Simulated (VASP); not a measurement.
Method: PBE GGA, VASP's PBE PAW potentials (set 64) (plane waves; VASP).

The input files of a VASP run:

### KPOINTS
```
K-points
0
Gamma
  10 10 10
0 0 0
```

INCAR:
```
ISMEAR=1
EDIFF=1E-6   # SCF stop (eV)
NELM=100   # most electronic steps
LASPH=.TRUE.   # aspherical one-centre terms
SIGMA=0.1   # width (eV)
SYSTEM=Yb
ALGO=Normal
ISIF=2   # forces and stress, cell fixed
LCHARG=.FALSE.
ENCUT=650
LMAXMIX=6
PREC=Accurate
LREAL=.FALSE.   # projection in real space or not
LWAVE=.FALSE.
GGA=PE   # PBE
```

File POSCAR:
```
Yb
2.79480
  0.0000000000   1.0000000000   1.0000000000
  1.0000000000   0.0000000000   1.0000000000
  1.0000000000   1.0000000000   0.0000000000
Yb
1
Cart
  0.0000000000   0.0000000000   0.0000000000
```

POTCAR, in this order: Yb_2 (PBE.64 set). Program: vasp_std.

The run wrote:

**OSZICAR**
```
       N       E                     dE             d eps       ncg     rms          rms(c)
DAV:   1     0.316559197103E+01    0.31656E+01   -0.47944E+03   784   0.100E+03
DAV:   2    -0.140010634806E+01   -0.45657E+01   -0.44846E+01   888   0.528E+01
DAV:   3    -0.143664424129E+01   -0.36538E-01   -0.36477E-01  1176   0.552E+00
DAV:   4    -0.143668785296E+01   -0.43612E-04   -0.43605E-04   912   0.166E-01
DAV:   5    -0.143668795087E+01   -0.97914E-07   -0.97763E-07  1128   0.852E-03    0.720E+00
DAV:   6    -0.144502405038E+01   -0.83361E-02   -0.13548E-03   920   0.344E-01    0.432E+00
DAV:   7    -0.144991744137E+01   -0.48934E-02   -0.29720E-03   952   0.538E-01    0.552E-02
DAV:   8    -0.144994708532E+01   -0.29644E-04   -0.74227E-05   848   0.850E-02    0.136E-02
DAV:   9    -0.144995157780E+01   -0.44925E-05   -0.71797E-06  1112   0.280E-02    0.384E-03
DAV:  10    -0.144995040087E+01    0.11769E-05   -0.31148E-06   776   0.140E-02    0.347E-03
DAV:  11    -0.144995046470E+01   -0.63830E-07   -0.95381E-08   384   0.280E-03
   1 F= -.14499505E+01 E0= -.14495091E+01  d E =-.132398E-02
```

File OUTCAR:
```
------------------------ aborting loop because EDIFF is reached ----------------------------------------
  FORCE on cell =-STRESS in cart. coord.  units (eV):
  Direction    XX          YY          ZZ          XY          YZ          ZX
  --------------------------------------------------------------------------------------
  Total       -0.3051498     -0.3051498     -0.3051498     -0.0000000      0.0000000     -0.0000000
  in kB      -11.1980250    -11.1980250    -11.1980250     -0.0000000      0.0000000     -0.0000000
  external PRESSURE =     -11.1980250 kB  Pullay stress =       0.0000000 kB
  volume of cell :       43.66
      direct lattice vectors                 reciprocal lattice vectors
     0.000000000  2.794800000  2.794800000    -0.178903678  0.178903678  0.178903678
     2.794800000  0.000000000  2.794800000     0.178903678 -0.178903678  0.178903678
     2.794800000  2.794800000  0.000000000     0.178903678  0.178903678 -0.178903678
 POSITION                                       TOTAL-FORCE (eV/Angst)
 -----------------------------------------------------------------------------------
      0.00000      0.00000      0.00000         0.000000      0.000000      0.000000
 -----------------------------------------------------------------------------------
    total drift:                               -0.000000      0.000000      0.000000
  FREE ENERGIE OF THE ION-ELECTRON SYSTEM (eV)
  ---------------------------------------------------
  free  energy   TOTEN  =        -1.4499504647 eV

  energy  without entropy=       -1.4486264809  energy(sigma->0) =       -1.44950914
```
(Selected blocks of OUTCAR.)

**OUTCAR**
```
 val. band max:        1.1707724158   @ k =  -0.4000   0.3000   0.0000

 cond. band min:       1.1901153790   @ k =   0.5000   0.0000   0.0000


 Fermi energy:         1.1818721962

 k-point     1 :       0.0000    0.0000    0.0000
  band No.  band energies     occupation
      1     -22.1433      2.00000
      2     -22.1433      2.00000
      3     -22.1433      2.00000
      4      -3.5453      2.00000
      5       4.1038      0.00000
      6       4.1038      0.00000
      7       4.1038      0.00000
      8       5.9308      0.00000

 k-point     2 :       0.1000    0.0000    0.0000
  band No.  band energies     occupation
      1     -22.1619      2.00000
      2     -22.1459      2.00000
      3     -22.1459      2.00000
      4      -3.3517      2.00000
      5       3.7944      0.00000
      6       4.1924      0.00000
      7       4.1924      0.00000
      8       5.8047      0.00000

 k-point     3 :       0.2000    0.0000    0.0000
  band No.  band energies     occupation
      1     -22.2099      2.00000
      2     -22.1526      2.00000
      3     -22.1526      2.00000
      4      -2.7949      2.00000
      5       3.1159     -0.00000
      6       4.3127      0.00000
      7       4.3127      0.00000
      8       5.7136      0.00000

 k-point     4 :       0.3000    0.0000    0.0000
  band No.  band energies     occupation
      1     -22.2685      2.00000
      2     -22.1608      2.00000
      3     -22.1608      2.00000
      4      -1.9535      2.00000
      5       2.3629     -0.00000
      6       4.1891      0.00000
      7       4.1891      0.00000
      8       6.1201      0.00000

 k-point     5 :       0.4000    0.0000    0.0000
  band No.  band energies     occupation
      1     -22.3152      2.00000
      2     -22.1675      2.00000
      3     -22.1675      2.00000
      4      -0.9991      2.00000
      5       1.6338     -0.00000
      6       3.9837      0.00000
      7       3.9837      0.00000
...
```

The 4f electrons are frozen in the core of the potential as a full, non-magnetic shell, so the 4f levels are missing from the bands. The run gives a metal: the band maximum and minimum printed are the mesh levels next to the Fermi energy, not the edges of a gap.

The compound is Yb in the fcc structure. The cell was not relaxed at this level. The run is one of a series of settings (ENCUT = 650 against the base run), some of them coarse on purpose.
